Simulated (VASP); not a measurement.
CmAs:

```
CELL_PARAMETERS angstrom
5.94093 2.97046 2.97046
2.97046 5.94093 2.97046
2.97046 2.97046 5.94093
ATOMIC_POSITIONS crystal
Cm 0.00000 0.00000 0.00000
Cm 0.50000 0.50000 0.50000
As 0.25000 0.25000 0.25000
As 0.75000 0.75000 0.75000
```

The cell was built by a generator and needn't be a form met in nature.

Base run:

```yaml
Program: VASP 6.6.1
Functional: r2SCAN
Potentials_or_basis: VASP PAW PBE potentials, release 64 (Cm, As)
Cutoff: 520 eV
k_mesh: 6 × 6 × 6
Occupations: fermi-dirac, width 0.0398 eV
Spin: collinear spin, typed start
Starting_moments: "[7.0, -7.0, 0.0, 0.0] μB"
Hubbard_terms: Cm f U = 5.6 eV
```

Its results: band gap on the k mesh none (metal or under the smearing width); pressure 1.5 GPa; net moment 0.00 μB per cell; site moments Cm +6.74, -6.74; As +0.00 μB.

Question: The run is repeated on the same cell with these changes: further incar settings from ALGO = Normal; EDIFF = 1e-06; NBANDS = 35 to ALGO = Normal; EDIFF = 1e-07; NBANDS = 35; moments at the start from [7.0, -7.0, 0.0, 0.0] to [7.0, 7.0, 0.0, 0.0]. What comes out?

Answer: Band gap on the k mesh none (metal or under the smearing width); pressure 1.4 GPa; net moment 14.01 μB per cell; site moments Cm +6.70; As -0.13 μB.

Caveats: the magnetic or orbital state may not be the lowest; the PAW data sets were made with another functional, which shifts forces and pressure a little; spin-orbit coupling is left out, which moves the levels of the heavy elements; the U is typed as a test and isn't derived for this compound.

Not every run made on this cell is shown here.

Run times: of two timed runs behind this (r2SCAN+U single point; inputs of 4 atoms), the shorter needed 35 min of wall time and the longer 49 min, on one MPI rank of AMD EPYC 9R45 (Zen 5) or Intel Xeon Platinum 8488C (Sapphire Rapids). Launch command: `mpirun -np 1 vasp_std > vasp.out`. The hosts were shared, so the times are rough.
